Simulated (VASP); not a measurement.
These are PBE GGA, VASP's PBE PAW potentials (set 64) (plane waves; VASP) values and carry that method's errors.

VASP ran on this input.

### INCAR
```
EDIFF = 1E-6
SIGMA = 0.136   # width (eV)
LMAXMIX = 4   # l cut-off of mixed one-centre charges
ISMEAR = -1
NELM = 100   # most electronic steps
LWAVE = F
LCHARG = F
ENCUT = 300   # plane-wave cut-off (eV)
GGA = PE   # PBE
LREAL = F
ISIF = 2   # forces and stress, cell fixed
LASPH = T
ALGO = Normal   # blocked Davidson
SYSTEM = CoSi2
PREC = Accurate
```

**KPOINTS**
```
K-points
0
gamma
 9 9 9
0 0 0
```

File POSCAR:
```
CoSi2
2.7026420
  0.0000000000   1.0000000000   1.0000000000
  1.0000000000   0.0000000000   1.0000000000
  1.0000000000   1.0000000000   0.0000000000
Co Si
1 2
Cartesian
  0.0000000000   0.0000000000   0.0000000000
  1.5000000000   1.5000000000   1.5000000000
  0.5000000000   0.5000000000   0.5000000000
```

POTCAR, in this order: Co Si (PBE.64 set). Program: vasp_std.

The run wrote:

**OSZICAR**
```
       N       E                     dE             d eps       ncg     rms          rms(c)
DAV:   1     0.506394553349E+02    0.50639E+02   -0.49437E+03   872   0.851E+02
DAV:   2    -0.178936635783E+02   -0.68533E+02   -0.64067E+02   844   0.211E+02
DAV:   3    -0.206639419362E+02   -0.27703E+01   -0.27018E+01  1080   0.474E+01
DAV:   4    -0.207204325208E+02   -0.56491E-01   -0.56326E-01   984   0.692E+00
DAV:   5    -0.207220582043E+02   -0.16257E-02   -0.16248E-02  1112   0.114E+00    0.141E+01
DAV:   6    -0.248441208558E+02   -0.41221E+01   -0.42930E+01  1096   0.132E+02    0.189E+01
DAV:   7    -0.193073474550E+02    0.55368E+01   -0.17974E+01  1116   0.103E+02    0.338E+00
DAV:   8    -0.193429215028E+02   -0.35574E-01   -0.11640E+00  1040   0.912E+00    0.200E+00
DAV:   9    -0.193050243835E+02    0.37897E-01   -0.12458E-01  1068   0.698E+00    0.450E-01
DAV:  10    -0.193050282223E+02   -0.38389E-05   -0.61400E-03  1064   0.986E-01    0.834E-02
DAV:  11    -0.193049682074E+02    0.60015E-04   -0.49018E-04  1204   0.407E-01    0.359E-02
DAV:  12    -0.193049961937E+02   -0.27986E-04   -0.57907E-05   904   0.654E-02    0.248E-02
DAV:  13    -0.193049957372E+02    0.45651E-06   -0.40364E-06  1064   0.195E-02
   1 F= -.19304996E+02 E0= -.19269309E+02  d E =-.713733E-01
```

### OUTCAR
```
------------------------ aborting loop because EDIFF is reached ----------------------------------------
  FORCE on cell =-STRESS in cart. coord.  units (eV):
  Direction    XX          YY          ZZ          XY          YZ          ZX
  --------------------------------------------------------------------------------------
  Total       -1.0788304     -1.0788304     -1.0788304      0.0000000      0.0000000     -0.0000000
  in kB      -43.7792380    -43.7792380    -43.7792380      0.0000000      0.0000000     -0.0000000
  external PRESSURE =     -43.7792380 kB  Pullay stress =       0.0000000 kB
  volume of cell :       39.48
      direct lattice vectors                 reciprocal lattice vectors
     0.000000000  2.702642000  2.702642000    -0.185004155  0.185004155  0.185004155
     2.702642000  0.000000000  2.702642000     0.185004155 -0.185004155  0.185004155
     2.702642000  2.702642000  0.000000000     0.185004155  0.185004155 -0.185004155
 POSITION                                       TOTAL-FORCE (eV/Angst)
 -----------------------------------------------------------------------------------
      0.00000      0.00000      0.00000         0.000000     -0.000000      0.000000
      4.05396      4.05396      4.05396         0.000000      0.000000     -0.000000
      1.35132      1.35132      1.35132        -0.000000     -0.000000      0.000000
 -----------------------------------------------------------------------------------
    total drift:                               -0.000000      0.000000      0.000000
  FREE ENERGIE OF THE ION-ELECTRON SYSTEM (eV)
  ---------------------------------------------------
  free  energy   TOTEN  =       -19.3049957372 eV

  energy  without entropy=      -19.2336224702  energy(sigma->0) =      -19.26930910
```
(Selected blocks of OUTCAR.)

File OUTCAR:
```
 val. band max:        9.7320157990   @ k =   0.3333   0.1111   0.0000

 cond. band min:       9.7551513449   @ k =   0.2222   0.2222   0.0000


 Fermi energy:         9.7506802907

 k-point     1 :       0.0000    0.0000    0.0000
  band No.  band energies     occupation
      1      -3.1867      2.00000
      2       5.7739      2.00000
      3       5.7739      2.00000
      4       5.7739      2.00000
      5       7.9131      2.00000
      6       7.9131      2.00000
      7      10.2188      0.06202
      8      13.0349      0.00000
      9      13.0349      0.00000
     10      13.0349      0.00000
     11      13.1832      0.00000
     12      13.1832      0.00000

 k-point     2 :       0.1111    0.0000    0.0000
  band No.  band energies     occupation
      1      -3.0033      2.00000
      2       5.3020      2.00000
      3       5.8384      2.00000
      4       5.8384      2.00000
      5       7.8614      2.00000
      6       7.8614      2.00000
      7      10.3345      0.02697
      8      11.3802      0.00001
      9      12.1247      0.00000
     10      12.1247      0.00000
     11      14.0171      0.00000
     12      14.0171      0.00000

 k-point     3 :       0.2222    0.0000    0.0000
  band No.  band energies     occupation
      1      -2.4594      2.00000
      2       4.1493      2.00000
      3       6.0028      2.00000
      4       6.0028      2.00000
      5       7.7791      2.00000
      6       7.7791      2.00000
      7       9.2097      1.96325
      8      11.1515      0.00007
      9      11.1515      0.00007
     10      11.6356      0.00000
     11      13.6762      0.00000
     12      13.6762      0.00000

 k-point     4 :       0.3333    0.0000    0.0000
  band No.  band energies     occupation
      1      -1.5756      2.00000
      2       2.6638      2.00000
      3       6.1753      2.00000
      4       6.1753      2.00000
      5       7.8358      2.00000
      6       7.8358      2.00000
...
```

At this cut-off the stress carries a Pulay error, which pulls relaxed volumes low.

The structure comes from a computed database's CoSi2 entry; how it stands against other phases isn't given here. The cell was scaled from that entry and not relaxed at this level, so the negative pressure is largely that of a stretched cell, not only Pulay error. The run is not spin-polarised, so no magnetic state was tried. The electron count is odd and the run is not spin-polarised, which forces a metal.
